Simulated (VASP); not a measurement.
OSZICAR of a VASP run on PbO (relaxed from the NiAs type structure, space group P6_3/mmc):

**OSZICAR**
```
       N       E                     dE             d eps       ncg     rms          rms(c)
DAV:   1     0.497666099383E+03    0.49767E+03   -0.22984E+04  2312   0.246E+03
DAV:   2     0.351156350696E+02   -0.46255E+03   -0.45433E+03  2448   0.562E+02
DAV:   3    -0.228235151661E+02   -0.57939E+02   -0.56096E+02  3064   0.210E+02
DAV:   4    -0.247574920217E+02   -0.19340E+01   -0.19324E+01  2536   0.408E+01
DAV:   5    -0.248286071007E+02   -0.71115E-01   -0.71109E-01  3352   0.752E+00    0.108E+01
DAV:   6    -0.215258441050E+02    0.33028E+01   -0.25167E+01  3464   0.407E+01    0.511E+00
DAV:   7    -0.213204544515E+02    0.20539E+00   -0.26104E+00  3000   0.132E+01    0.219E+00
DAV:   8    -0.213242842210E+02   -0.38298E-02   -0.82395E-01  2848   0.706E+00    0.166E+00
DAV:   9    -0.212812179052E+02    0.43066E-01   -0.18836E-01  3440   0.392E+00    0.242E-01
DAV:  10    -0.212826315783E+02   -0.14137E-02   -0.20016E-02  2672   0.871E-01    0.975E-02
DAV:  11    -0.212825906851E+02    0.40893E-04   -0.67952E-04  3456   0.272E-01    0.550E-02
DAV:  12    -0.212825666067E+02    0.24078E-04   -0.10608E-04  3312   0.886E-02    0.145E-02
DAV:  13    -0.212825629633E+02    0.36434E-05   -0.37221E-05  3600   0.616E-02    0.710E-03
DAV:  14    -0.212825631540E+02   -0.19074E-06   -0.41302E-06  2512   0.247E-02
   1 F= -.13827108E+02 E0= -.13827194E+02  d E =-.138271E+02
```

Q: Which electronic solver shows in the log?

A: It is blocked Davidson (ALGO = Normal, or the opening steps of other solvers). The INCAR had ALGO = Normal.

Q: Can the final energy be trusted as converged?

A: The calculation finished and met its thresholds. It stopped with EDIFF = 1E-6, NELM = 100, NSW = 40 and EDIFFG = -0.02 after 1 ionic step (PBEsol GGA, plane waves, VASP's PBE PAW potentials (set 64)).

The structure was generated: PbO was put into the NiAs type type (P6_3/mmc), which need not be its known phase. It was relaxed under an external pressure of 20 GPa, which this run keeps (PSTRESS = 200). F and E0 in the last line therefore include the pV term and are enthalpies, while the DAV lines give the energy without it (-21.2826 eV at the end).
